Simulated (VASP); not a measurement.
Output of a VASP run:

File OSZICAR:
```
       N       E                     dE             d eps       ncg     rms          rms(c)
DAV:   1     0.143451507575E+03    0.14345E+03   -0.97933E+03   320   0.107E+03
DAV:   2    -0.410991350147E+00   -0.14386E+03   -0.14087E+03   360   0.341E+02
DAV:   3    -0.115584822314E+02   -0.11147E+02   -0.11128E+02   608   0.695E+01
DAV:   4    -0.117909214959E+02   -0.23244E+00   -0.23241E+00   464   0.957E+00
DAV:   5    -0.117982894491E+02   -0.73680E-02   -0.73679E-02   520   0.125E+00    0.600E+00
DAV:   6    -0.105124082309E+02    0.12859E+01   -0.40623E+00   328   0.914E+00    0.511E+00
DAV:   7    -0.104227445459E+02    0.89664E-01   -0.98202E-01   416   0.396E+00    0.425E+00
DAV:   8    -0.104205498364E+02    0.21947E-02   -0.28943E-01   352   0.260E+00    0.858E-01
DAV:   9    -0.104055861835E+02    0.14964E-01   -0.89615E-02   400   0.107E+00    0.507E-01
DAV:  10    -0.104069804723E+02   -0.13943E-02   -0.42022E-03   416   0.329E-01    0.109E-01
DAV:  11    -0.104068712334E+02    0.10924E-03   -0.57620E-04   472   0.864E-02    0.924E-02
DAV:  12    -0.104068990096E+02   -0.27776E-04   -0.22840E-04   400   0.689E-02    0.167E-02
DAV:  13    -0.104068982685E+02    0.74114E-06   -0.10755E-05   440   0.164E-02    0.140E-02
DAV:  14    -0.104068974837E+02    0.78476E-06   -0.69442E-06   400   0.195E-02
   1 F= -.10406897E+02 E0= -.10406897E+02  d E =-.104069E+02
```

OUTCAR:
```
------------------------ aborting loop because EDIFF is reached ----------------------------------------
  FORCE on cell =-STRESS in cart. coord.  units (eV):
  Direction    XX          YY          ZZ          XY          YZ          ZX
  --------------------------------------------------------------------------------------
  Total       -0.0246883     -0.0246883     -0.0246883      0.0000000      0.0000000     -0.0000000
  in kB       -0.4230039     -0.4230039     -0.4230039      0.0000000      0.0000000     -0.0000000
  external PRESSURE =      -0.4230039 kB  Pullay stress =       0.0000000 kB
  volume of cell :       93.51
      direct lattice vectors                 reciprocal lattice vectors
     0.000000000  3.602541922  3.602541922    -0.138790890  0.138790890  0.138790890
     3.602541922  0.000000000  3.602541922     0.138790890 -0.138790890  0.138790890
     3.602541922  3.602541922  0.000000000     0.138790890  0.138790890 -0.138790890
  FREE ENERGIE OF THE ION-ELECTRON SYSTEM (eV)
  ---------------------------------------------------
  free  energy   TOTEN  =       -10.4068974837 eV

  energy  without entropy=      -10.4068974837  energy(sigma->0) =      -10.40689748

 reached required accuracy - stopping structural energy minimisation
```
(Selected blocks of OUTCAR.)

File POSCAR:
```
K2S
1
   -0.0000000000     3.6025419217     3.6025419217
    3.6025419217    -0.0000000000     3.6025419217
    3.6025419217     3.6025419217     0.0000000000
K S
2 1
Direct
  0.2500000000   0.2500000000   0.2500000000
  0.7500000000   0.7500000000   0.7500000000
  0.0000000000   0.0000000000   0.0000000000
```

Problem. Write an INCAR and KPOINTS that could have produced this output.

Solution. This is not unique; one that fits is the input of the run itself, LDA (Ceperley-Alder, Perdew-Zunger), plane waves, VASP's LDA PAW potentials (set 64).

File KPOINTS:
```
K-points
0
gamma
  5 5 5
```

### INCAR
```
LCHARG=F
EDIFFG=-0.02   ! ionic stop
ENCUT=400   ! plane-wave cut-off (eV)
ISMEAR=0   ! Gaussian
NELM=100   ! most electronic steps
SIGMA=0.05   ! width (eV)
LREAL=F   ! projection in real space or not
LWAVE=F
SYSTEM=K2S
ALGO=Normal   ! blocked Davidson
NSW=60
IBRION=2
ISIF=3
PREC=Accurate
EDIFF=1E-6
LASPH=T   ! aspherical one-centre terms
```

POTCAR, in this order: K_sv S (LDA.64 set). Program: vasp_std.

The compound is K2S in the antifluorite structure. It was relaxed first, which changed the volume by -8 %. The start is the result of an earlier pass.
